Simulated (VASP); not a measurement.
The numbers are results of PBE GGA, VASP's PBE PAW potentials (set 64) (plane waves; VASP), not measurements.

VASP input:

POSCAR:
```
WSi2
1
   -1.6145219616     1.6145219616     3.9344523063
    1.6145219616    -1.6145219616     3.9344523063
    1.6145219616     1.6145219616    -3.9344523063
Si W
2 1
Direct
  0.6655888871   0.6655888871   0.0000000000
  0.3344111129   0.3344111129   0.0000000000
  0.0309689191   0.0000000000   0.0309689191
```

INCAR:
```
! general
SYSTEM  = WSi2
PREC    = Accurate
ENCUT   = 480
LREAL   = .FALSE.
LASPH   = .TRUE.   ! aspherical one-centre terms

! electronic loop
EDIFF   = 1E-7
NELM    = 100
ALGO    = Normal   ! blocked Davidson
LMAXMIX = 6

! smearing
ISMEAR  = 1   ! Methfessel-Paxton
SIGMA   = 0.1   ! width (eV)

! functional
GGA     = PE   ! PBE

! ions
ISIF    = 2

! output
LWAVE   = .FALSE.
LCHARG  = .FALSE.
```

KPOINTS:
```
Automatic
0
G
  12 12 12
0 0 0
```

POTCAR, in this order: Si W_sv (PBE.64 set). Program: vasp_std.

Unless said otherwise, spin-orbit coupling is left out, though it shifts the bands of the heavy elements here.

**Question.** Estimate the energy per atom (σ→0), largest force, band gap (on the k-mesh).

**Answer.** 
```json
{
 "energy per atom (σ→0)": "-8.255 eV/atom",
 "band gap (on the k-mesh)": "none (metal, semimetal or under 0.01 eV)",
 "largest_force": "1.012 eV/Å"
}
```

### OSZICAR
```
...
DAV:   8    -0.247647800607E+02    0.22724E-01   -0.50016E-02 10913   0.198E+00    0.306E-01
DAV:   9    -0.247643377243E+02    0.44234E-03   -0.13490E-03  9933   0.324E-01    0.179E-01
DAV:  10    -0.247642636565E+02    0.74068E-04   -0.34140E-04 10549   0.183E-01    0.372E-02
DAV:  11    -0.247642580267E+02    0.56298E-05   -0.42476E-05 10675   0.581E-02    0.145E-02
DAV:  12    -0.247642581449E+02   -0.11822E-06   -0.23188E-06 10213   0.116E-02    0.390E-03
DAV:  13    -0.247642575195E+02    0.62538E-06   -0.33053E-07  9421   0.590E-03    0.696E-04
DAV:  14    -0.247642574466E+02    0.72923E-07   -0.17121E-08  5096   0.135E-03
   1 F= -.24764257E+02 E0= -.24764299E+02  d E =0.124064E-03
```

The compound is WSi2 in the MoSi2 type structure. This cell was strained or had an atom moved on purpose.
